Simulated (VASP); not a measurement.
These are PBE GGA, VASP's PBE PAW potentials (set 64) (plane waves; VASP) values and carry that method's errors.

Input for VASP

**INCAR**
```
ISIF  =  2   ! forces and stress, cell fixed
EDIFF  =  1E-5   ! SCF stop (eV)
NELMIN  =  4
LORBIT  =  10
SIGMA  =  0.05   ! width (eV)
PREC  =  Normal
ISYM  =  0
SYSTEM  =  Mg26S27
NELM  =  100   ! most electronic steps
ENCUT  =  400   ! plane-wave cut-off (eV)
IBRION  =  2
NUPDOWN  =  1
LASPH  =  .TRUE.   ! aspherical one-centre terms
LCHARG  =  .FALSE.
NSW  =  60
LREAL  =  Auto   ! projection in real space or not
GGA  =  PE   ! PBE
ISMEAR  =  0   ! Gaussian
EDIFFG  =  -0.03   ! ionic stop
LWAVE  =  .FALSE.
ISPIN  =  2
ALGO  =  Fast   ! Davidson, then RMM-DIIS
NELECT  =  215.0
```

**POSCAR**
```
Mg26S27
1.0
  0.0000000000   8.5379150274   8.5379150274
  8.5379150274   0.0000000000   8.5379150274
  8.5379150274   8.5379150274   0.0000000000
Mg S
26 27
direct
  0.0000000000   0.0000000000   0.0000000000
  0.0000000000   0.0000000000   0.3333330000
  0.0000000000   0.0000000000   0.6666670000
  0.0000000000   0.3333330000   0.0000000000
  0.0000000000   0.3333330000   0.3333330000
  0.0000000000   0.3333330000   0.6666670000
  0.0000000000   0.6666670000   0.0000000000
  0.0000000000   0.6666670000   0.3333330000
  0.0000000000   0.6666670000   0.6666670000
  0.3333330000   0.0000000000   0.0000000000
  0.3333330000   0.0000000000   0.3333330000
  0.3333330000   0.0000000000   0.6666670000
  0.3333330000   0.3333330000   0.0000000000
  0.3333330000   0.3333330000   0.3333330000
  0.3333330000   0.6666670000   0.0000000000
  0.3333330000   0.6666670000   0.3333330000
  0.3333330000   0.6666670000   0.6666670000
  0.6666670000   0.0000000000   0.0000000000
  0.6666670000   0.0000000000   0.3333330000
  0.6666670000   0.0000000000   0.6666670000
  0.6666670000   0.3333330000   0.0000000000
  0.6666670000   0.3333330000   0.3333330000
  0.6666670000   0.3333330000   0.6666670000
  0.6666670000   0.6666670000   0.0000000000
  0.6666670000   0.6666670000   0.3333330000
  0.6666670000   0.6666670000   0.6666670000
  0.2500000000   0.2500000000   0.2500000000
  0.2473330000   0.2498430000   0.5817000000
  0.2500480000   0.2460380000   0.9212960000
  0.2500000000   0.5833330000   0.2500000000
  0.2486110000   0.5815330000   0.5893930000
  0.2500000000   0.5833330000   0.9166670000
  0.2500000000   0.9166670000   0.2500000000
  0.2500000000   0.9166670000   0.5833330000
  0.2500000000   0.9166670000   0.9166670000
  0.5833330000   0.2500000000   0.2500000000
  0.5820030000   0.2459500000   0.5830240000
  0.5833330000   0.2500000000   0.9166670000
  0.5833330000   0.5833330000   0.2500000000
  0.5833330000   0.5833330000   0.5833330000
  0.5833330000   0.5833330000   0.9166670000
  0.5833330000   0.9166670000   0.2500000000
  0.5833330000   0.9166670000   0.5833330000
  0.5833330000   0.9166670000   0.9166670000
  0.9166670000   0.2500000000   0.2500000000
  0.9166670000   0.2500000000   0.5833330000
  0.9166670000   0.2500000000   0.9166670000
  0.9166670000   0.5833330000   0.2500000000
  0.9166670000   0.5833330000   0.5833330000
  0.9166670000   0.5833330000   0.9166670000
  0.9166670000   0.9166670000   0.2500000000
  0.9166670000   0.9166670000   0.5833330000
  0.9166670000   0.9166670000   0.9166670000
```

**KPOINTS**
```
Automatic mesh
0
Gamma
1 1 1
0 0 0
```

POTCAR, in this order: Mg S (PBE.64 set). Program: vasp_gam. The INCAR's line for the spin-polarised start is left out here.

Output of the run:

File OSZICAR:
```
...
RMM:   2    -0.217524635238E+03   -0.14267E-01   -0.20039E-01   544   0.101E+00    0.255E-01
RMM:   3    -0.217524858764E+03   -0.22353E-03   -0.31713E-02   544   0.414E-01    0.393E-01
RMM:   4    -0.217524966301E+03   -0.10754E-03   -0.72777E-03   553   0.182E-01    0.413E-01
RMM:   5    -0.217524904293E+03    0.62008E-04   -0.21536E-03   560   0.882E-02    0.436E-01
RMM:   6    -0.217524103645E+03    0.80065E-03   -0.57106E-03   577   0.101E-01    0.246E-01
RMM:   7    -0.217523907010E+03    0.19664E-03   -0.11375E-03   549   0.544E-02    0.144E-01
RMM:   8    -0.217523791472E+03    0.11554E-03   -0.23802E-04   525   0.286E-02    0.825E-02
RMM:   9    -0.217523792479E+03   -0.10065E-05   -0.61187E-04   574   0.328E-02    0.806E-02
RMM:  10    -0.217523766139E+03    0.26340E-04   -0.73540E-05   436   0.163E-02    0.309E-02
RMM:  11    -0.217523760067E+03    0.60720E-05   -0.20253E-05   358   0.807E-03
   2 F= -.21752376E+03 E0= -.21750454E+03  d E =-.133330E+00  mag=     1.0000
       N       E                     dE             d eps       ncg     rms          rms(c)
DAV:   1    -0.217549257282E+03   -0.25491E-01   -0.22454E+00   544   0.261E+00    0.114E+00
RMM:   2    -0.217557599628E+03   -0.83423E-02   -0.11690E-01   544   0.778E-01    0.233E-01
RMM:   3    -0.217557673892E+03   -0.74264E-04   -0.19085E-02   544   0.322E-01    0.303E-01
RMM:   4    -0.217557838823E+03   -0.16493E-03   -0.41256E-03   546   0.142E-01    0.317E-01
RMM:   5    -0.217557806557E+03    0.32266E-04   -0.13858E-03   570   0.703E-02    0.333E-01
RMM:   6    -0.217557298142E+03    0.50842E-03   -0.30063E-03   566   0.758E-02    0.180E-01
RMM:   7    -0.217557217443E+03    0.80698E-04   -0.94613E-04   548   0.478E-02    0.121E-01
RMM:   8    -0.217557123407E+03    0.94036E-04   -0.17242E-04   485   0.248E-02    0.572E-02
RMM:   9    -0.217557130329E+03   -0.69213E-05   -0.38784E-04   560   0.259E-02    0.656E-02
RMM:  10    -0.217557115251E+03    0.15077E-04   -0.49340E-05   415   0.133E-02    0.293E-02
RMM:  11    -0.217557110156E+03    0.50951E-05   -0.12270E-05   342   0.660E-03
   3 F= -.21755711E+03 E0= -.21753786E+03  d E =-.166680E+00  mag=     1.0000
       N       E                     dE             d eps       ncg     rms          rms(c)
DAV:   1    -0.217557202954E+03   -0.87703E-04   -0.11287E-02   640   0.188E-01    0.763E-02
RMM:   2    -0.217557247384E+03   -0.44430E-04   -0.57919E-04   544   0.553E-02    0.285E-02
RMM:   3    -0.217557247332E+03    0.52460E-07   -0.10633E-04   455   0.236E-02    0.263E-02
RMM:   4    -0.217557248969E+03   -0.16367E-05   -0.23333E-05   364   0.105E-02
   4 F= -.21755725E+03 E0= -.21753800E+03  d E =-.166819E+00  mag=     1.0000
       N       E                     dE             d eps       ncg     rms          rms(c)
DAV:   1    -0.217563458052E+03   -0.62107E-02   -0.63349E-01   576   0.146E+00    0.581E-01
RMM:   2    -0.217566043139E+03   -0.25851E-02   -0.32516E-02   544   0.419E-01    0.254E-01
RMM:   3    -0.217566191815E+03   -0.14868E-03   -0.65006E-03   546   0.188E-01    0.164E-01
RMM:   4    -0.217566393916E+03   -0.20210E-03   -0.10600E-03   544   0.825E-02    0.192E-01
RMM:   5    -0.217566321699E+03    0.72217E-04   -0.34471E-04   556   0.403E-02    0.164E-01
RMM:   6    -0.217566212287E+03    0.10941E-03   -0.43381E-04   554   0.325E-02    0.465E-02
RMM:   7    -0.217566223776E+03   -0.11489E-04   -0.15509E-04   496   0.220E-02    0.350E-02
RMM:   8    -0.217566217385E+03    0.63907E-05   -0.15400E-05   341   0.101E-02
   5 F= -.21756622E+03 E0= -.21754696E+03  d E =-.896842E-02  mag=     1.0000
       N       E                     dE             d eps       ncg     rms          rms(c)
DAV:   1    -0.217564235690E+03    0.19881E-02   -0.14278E+00   560   0.219E+00    0.880E-01
RMM:   2    -0.217570099053E+03   -0.58634E-02   -0.74679E-02   544   0.632E-01    0.379E-01
RMM:   3    -0.217570474041E+03   -0.37499E-03   -0.14944E-02   546   0.283E-01    0.254E-01
RMM:   4    -0.217570917043E+03   -0.44300E-03   -0.24422E-03   544   0.125E-01    0.291E-01
RMM:   5    -0.217570762732E+03    0.15431E-03   -0.76985E-04   555   0.609E-02    0.254E-01
RMM:   6    -0.217570500278E+03    0.26245E-03   -0.10158E-03   553   0.497E-02    0.632E-02
RMM:   7    -0.217570531593E+03   -0.31315E-04   -0.39885E-04   543   0.346E-02    0.525E-02
RMM:   8    -0.217570509510E+03    0.22083E-04   -0.36969E-05   409   0.153E-02    0.258E-02
RMM:   9    -0.217570501498E+03    0.80114E-05   -0.68345E-05   456   0.129E-02
   6 F= -.21757050E+03 E0= -.21755125E+03  d E =-.132525E-01  mag=     1.0000
       N       E                     dE             d eps       ncg     rms          rms(c)
DAV:   1    -0.217570447921E+03    0.61588E-04   -0.32934E-02   640   0.333E-01    0.145E-01
RMM:   2    -0.217570579745E+03   -0.13182E-03   -0.17740E-03   544   0.963E-02    0.579E-02
RMM:   3    -0.217570593460E+03   -0.13715E-04   -0.39956E-04   548   0.448E-02    0.400E-02
RMM:   4    -0.217570605751E+03   -0.12291E-04   -0.71649E-05   450   0.203E-02    0.426E-02
RMM:   5    -0.217570601991E+03    0.37606E-05   -0.20198E-05   351   0.971E-03
   7 F= -.21757060E+03 E0= -.21755135E+03  d E =-.133530E-01  mag=     1.0000
       N       E                     dE             d eps       ncg     rms          rms(c)
DAV:   1    -0.217572103409E+03   -0.14977E-02   -0.17124E-01   544   0.711E-01    0.272E-01
RMM:   2    -0.217572823118E+03   -0.71971E-03   -0.84232E-03   544   0.206E-01    0.401E-02
RMM:   3    -0.217572930533E+03   -0.10741E-03   -0.14433E-03   550   0.859E-02    0.895E-02
RMM:   4    -0.217572940212E+03   -0.96791E-05   -0.22412E-04   556   0.360E-02    0.841E-02
RMM:   5    -0.217572919505E+03    0.20707E-04   -0.58262E-05   423   0.172E-02    0.609E-02
RMM:   6    -0.217572908161E+03    0.11344E-04   -0.68031E-05   424   0.129E-02    0.265E-02
RMM:   7    -0.217572913081E+03   -0.49203E-05   -0.32559E-05   389   0.973E-03
   8 F= -.21757291E+03 E0= -.21755366E+03  d E =-.231109E-02  mag=     1.0000
       N       E                     dE             d eps       ncg     rms          rms(c)
DAV:   1    -0.217572704056E+03    0.20410E-03   -0.19158E-01   544   0.752E-01    0.286E-01
RMM:   2    -0.217573501762E+03   -0.79771E-03   -0.95818E-03   544   0.220E-01    0.424E-02
RMM:   3    -0.217573628774E+03   -0.12701E-03   -0.16516E-03   549   0.926E-02    0.901E-02
RMM:   4    -0.217573642592E+03   -0.13819E-04   -0.28669E-04   569   0.393E-02    0.901E-02
RMM:   5    -0.217573624659E+03    0.17933E-04   -0.51219E-05   414   0.176E-02    0.718E-02
RMM:   6    -0.217573610118E+03    0.14542E-04   -0.15166E-04   496   0.178E-02    0.243E-02
RMM:   7    -0.217573617471E+03   -0.73539E-05   -0.35610E-05   401   0.111E-02
   9 F= -.21757362E+03 E0= -.21755436E+03  d E =-.301548E-02  mag=     1.0000
       N       E                     dE             d eps       ncg     rms          rms(c)
DAV:   1    -0.217574010181E+03   -0.40006E-03   -0.21293E-01   576   0.715E-01    0.258E-01
RMM:   2    -0.217574802478E+03   -0.79230E-03   -0.96060E-03   544   0.204E-01    0.126E-01
RMM:   3    -0.217574932648E+03   -0.13017E-03   -0.21492E-03   552   0.892E-02    0.953E-02
RMM:   4    -0.217574957755E+03   -0.25107E-04   -0.22942E-04   519   0.365E-02    0.919E-02
RMM:   5    -0.217574949447E+03    0.83083E-05   -0.82915E-05   427   0.180E-02
  10 F= -.21757495E+03 E0= -.21755570E+03  d E =-.133198E-02  mag=     1.0000
       N       E                     dE             d eps       ncg     rms          rms(c)
DAV:   1    -0.217574360069E+03    0.59769E-03   -0.26402E-01   568   0.791E-01    0.252E-01
RMM:   2    -0.217575310065E+03   -0.95000E-03   -0.11300E-02   544   0.225E-01    0.997E-02
RMM:   3    -0.217575462375E+03   -0.15231E-03   -0.22139E-03   550   0.952E-02    0.118E-01
RMM:   4    -0.217575479830E+03   -0.17455E-04   -0.27243E-04   533   0.388E-02    0.112E-01
RMM:   5    -0.217575480364E+03   -0.53466E-06   -0.88425E-05   436   0.191E-02
  11 F= -.21757548E+03 E0= -.21755623E+03  d E =-.186289E-02  mag=     1.0000
```

File OUTCAR:
```
------------------------ aborting loop because EDIFF is reached ----------------------------------------
  FORCE on cell =-STRESS in cart. coord.  units (eV):
  Direction    XX          YY          ZZ          XY          YZ          ZX
  --------------------------------------------------------------------------------------
  Total       10.8555284     10.8825106     10.8684313     -0.0433703     -0.0041105      0.0025719
  in kB       13.9725628     14.0072926     13.9891705     -0.0558236     -0.0052908      0.0033104
  external PRESSURE =      13.9896753 kB  Pullay stress =       0.0000000 kB
  volume of cell :     1244.76
      direct lattice vectors                 reciprocal lattice vectors
     0.000000000  8.537915027  8.537915027    -0.058562307  0.058562307  0.058562307
     8.537915027  0.000000000  8.537915027     0.058562307 -0.058562307  0.058562307
     8.537915027  8.537915027  0.000000000     0.058562307  0.058562307 -0.058562307
 POSITION                                       TOTAL-FORCE (eV/Angst)
 -----------------------------------------------------------------------------------
      8.53781      8.53781      0.01262         0.001024      0.000746     -0.011381
      2.85347      2.85446      0.00653        -0.014048     -0.008780     -0.002051
      5.68434      5.68372      0.00648         0.013587      0.008499     -0.002578
     11.36454      8.55235      2.86522         0.002559     -0.010307     -0.011728
      5.68547      2.85237      2.83727         0.011611     -0.004473      0.008237
      8.52564      5.70668      2.86268         0.008019     -0.003268     -0.009088
     14.21667      8.53808      5.69160         0.018449      0.004015      0.001191
      8.53871      2.85932      5.69208        -0.002184     -0.014106     -0.002735
     11.36308      5.71685      5.70624        -0.001265     -0.009465     -0.005239
      8.54944     11.37015      2.86114        -0.009216      0.005303     -0.008176
      2.85237      5.68539      2.83737        -0.012192      0.004170      0.006115
      5.71145      8.52393      2.86625        -0.000489      0.008642     -0.010667
     11.36228     11.36327      5.67891         0.011307      0.010666      0.004876
      5.71205      5.71144      5.68007        -0.008640     -0.009176      0.002309
      5.69771      2.84601      8.53353        -0.016426      0.007116      0.014710
      8.55790      5.72330      8.50802        -0.009882      0.001170     -0.003198
     11.36258      8.52508      8.51394         0.004735      0.000435      0.007608
      8.53727     14.21676      5.69193         0.000694      0.014141     -0.003375
      2.85901      8.53773      5.69158        -0.017269     -0.001793      0.001127
      5.70955     11.36397      5.70344         0.001023      0.007140     -0.004874
     11.37836     14.23064      8.53416         0.016091     -0.006071      0.012461
      5.71502      8.55323      8.51134        -0.005500     -0.002394      0.007119
      8.51834     11.35476      8.50810         0.008153     -0.000398      0.000374
      5.69632      5.69897     11.38277        -0.010294     -0.021914     -0.010565
      8.53785      8.53804     11.36988         0.000271      0.000653      0.014039
     11.37806     11.37963     11.38392         0.013220      0.017520     -0.011984
      4.26886      4.26870      4.27415        -0.001934     -0.000203     -0.008239
      7.06209      7.05531      4.21188        -0.006867      0.013252     -0.005151
     10.01303     10.02048      4.20924         0.006881     -0.010323      0.000712
      7.11416      4.26893      7.11929        -0.002009     -0.000617     -0.009638
     10.01003      7.07880      7.15273        -0.004319     -0.022954      0.009436
     12.81049      9.96671      7.11938         0.002240     -0.000299     -0.011526
      9.94941      4.27612      9.95371         0.021076     -0.006129      0.002437
     12.80532      7.12243      9.95930         0.008908     -0.011524      0.000640
     15.64909      9.96575      9.95723        -0.002369     -0.009887      0.007821
      4.26555      7.10960      7.11968        -0.002716      0.002879     -0.011645
      7.06398     10.00381      7.15024         0.000336      0.017194      0.014769
      9.96237     12.80773      7.11914         0.001488     -0.001059     -0.011110
      7.11326      7.11349      9.95917        -0.004224     -0.000246      0.004497
      9.96216      9.96375      9.95996         0.004123      0.003046      0.004709
     12.80686     12.80727      9.95975        -0.000131     -0.001555      0.004969
      9.96021      7.11459     12.80573         0.005047      0.000592      0.007449
     12.80199      9.96516     12.80090         0.003252     -0.007544     -0.000237
     15.64780     12.81152     12.80181        -0.004345      0.001374     -0.002356
      4.27133      9.95317      9.95861        -0.010466      0.013767     -0.001391
      7.12527     12.80102      9.95530        -0.016487      0.008034      0.001626
      9.96437     15.64799      9.95780         0.000447      0.009619      0.005190
      7.11566      9.96147     12.80586        -0.004617     -0.001402      0.008014
      9.96523     12.80436     12.80341         0.005376     -0.001130      0.001275
     12.81052     15.64967     12.80136        -0.003406      0.007208      0.003195
      9.96076      9.96142     15.65341         0.006101     -0.004222     -0.002274
     12.80584     12.80781     15.64472         0.000790      0.001315      0.007232
     15.65291     15.65243     15.65336        -0.005512      0.002744     -0.002931
 -----------------------------------------------------------------------------------
    total drift:                               -0.007084     -0.009629      0.021820
  FREE ENERGIE OF THE ION-ELECTRON SYSTEM (eV)
  ---------------------------------------------------
  free  energy   TOTEN  =      -217.5754803643 eV

  energy  without entropy=     -217.5369709736  energy(sigma->0) =     -217.55622567

 total charge

# of ion       s       p       d       tot
------------------------------------------
    1        0.159   0.143   0.038   0.340
    2        0.159   0.142   0.038   0.339
    3        0.159   0.142   0.038   0.339
    4        0.161   0.145   0.039   0.345
    5        0.159   0.142   0.038   0.339
    6        0.161   0.146   0.039   0.346
    7        0.159   0.143   0.038   0.340
    8        0.159   0.143   0.038   0.340
    9        0.161   0.145   0.039   0.346
   10        0.161   0.146   0.039   0.346
   11        0.159   0.142   0.038   0.339
   12        0.161   0.145   0.039   0.345
   13        0.161   0.145   0.039   0.345
   14        0.161   0.146   0.039   0.346
   15        0.160   0.145   0.039   0.344
   16        0.161   0.146   0.039   0.346
   17        0.161   0.146   0.039   0.346
   18        0.159   0.143   0.038   0.340
   19        0.159   0.143   0.038   0.340
   20        0.161   0.146   0.039   0.346
   21        0.160   0.145   0.039   0.344
   22        0.161   0.146   0.039   0.346
   23        0.161   0.146   0.039   0.346
   24        0.160   0.144   0.039   0.343
   25        0.159   0.143   0.038   0.340
   26        0.160   0.144   0.039   0.343
   27        1.306   2.509   0.000   3.815
   28        1.319   2.460   0.000   3.779
   29        1.319   2.459   0.000   3.778
   30        1.304   2.518   0.000   3.822
   31        1.319   2.465   0.000   3.784
...
```
(Selected blocks of OUTCAR.)

### CONTCAR
```
Mg26S27
   1.00000000000000
     0.0000000000000000    8.5379150274000004    8.5379150274000004
     8.5379150274000004    0.0000000000000000    8.5379150274000004
     8.5379150274000004    8.5379150274000004    0.0000000000000000
  Mg              S
    26    27
Direct
     0.0007392723145797    0.0007393070924841    0.9992480463739906
     0.0004404529388336    0.0003241284111551    0.3338872076381696
     0.0003425594233401    0.0004158447841595    0.6653606712703745
     0.0031053655797262    0.3324822903579099    0.9985854846433585
     0.0002443844097342    0.3320700932908933    0.3338378791706609
     0.0025598907408279    0.3327299271752282    0.6658323424166416
     0.0007615972018871    0.6658649347363899    0.9992575128593056
     0.0007429038139668    0.6659393450885333    0.3341533491668615
     0.0035142372158897    0.6648269006490981    0.6660696517174619
     0.3327422916834883    0.0023678464661264    0.9989815956542678
     0.3320706044761296    0.0002551853077508    0.3338279202228601
     0.3325594529265555    0.0031494747115462    0.6658024394245476
     0.3326276186180417    0.3325120736614952    0.9982905328455317
     0.3326028609943979    0.3326735602562684    0.3363477956569128
     0.3327409582338496    0.6667453610742344    0.0005963604995667
     0.3322486787284042    0.6642496435244509    0.3380911052840600
     0.3324249131777075    0.6647667975601014    0.6660714730371727
     0.6659366274468814    0.0007282624985411    0.9991964797591079
     0.6658709171425585    0.0007527976189451    0.3341078027678741
     0.6651423439581090    0.0028709548370117    0.6658579113729198
     0.6668162856499568    0.3327440998996773    0.9999413781790396
     0.6646556383474284    0.3322317715558239    0.3371377956645635
     0.6643612173638996    0.3321468361882075    0.6655604060314322
     0.6667567397331424    0.6664462763350650    0.0007333312919249
     0.6658572558701165    0.6658353262548554    0.3341570585117944
     0.6667606239918262    0.6665762699146491    0.6660744500108589
     0.2502943355768559    0.2503132828470698    0.2496752471936572
     0.2462603809764694    0.2470549252465421    0.5800896276656662
     0.2469386246434242    0.2460669040109152    0.9267058639760539
     0.2502987371230228    0.5835459137333524    0.2496974971894544
     0.2472206292666041    0.5905404973974396    0.5818807011116952
     0.2503891260245111    0.5834657380843900    0.9169579852973562
     0.2506712528871062    0.9151533233591351    0.2501673992983217
     0.2504360150243702    0.9160426572080576    0.5837754772091722
     0.2502884648560076    0.9159480007378369    0.9169458594340114
     0.5834990759855611    0.2503908889098029    0.2492098777606195
     0.5908978052899986    0.2465707553359130    0.5807949801978612
     0.5835440307344162    0.2502824256960394    0.9165561794082331
     0.5832455771117747    0.5832180329978295    0.2499195043380538
     0.5833719103490690    0.5831850382327917    0.5836285356349098
     0.5832898373312185    0.5832416921621265    0.9167571515989162
     0.5832872324322571    0.9165789126757338    0.2500068242900351
     0.5835189290862334    0.9157812355182489    0.5836470183102409
     0.5836044690795053    0.9158023458220478    0.9169398389048345
     0.9159404615724487    0.2504577480671735    0.2498203356649313
     0.9153899130878222    0.2506204773954531    0.5839241264773379
     0.9159979566496780    0.2503055364855707    0.9167670570364622
     0.9165977304809888    0.5832837456515915    0.2501352466478822
     0.9160631069796623    0.5835311705811783    0.5836431162288731
     0.9159443785079890    0.5834097767295831    0.9170171078486691
     0.9167381420593934    0.9166611045365287    0.2499894804493891
     0.9163064700322601    0.9160754502106006    0.5838036096795436
     0.9166687148700609    0.9167251111164391    0.9166163696765542
```

The cell is charged, with a uniform compensating background. The supercell is sampled at Γ alone, which is coarse: total energies, pressure and levels can be off, energies of defects by several tenths of an eV. The run has a spin-polarised start.

The cell is a supercell with a defect, built from a database entry that may be metastable or hypothetical: vac_Mg, charge -1.
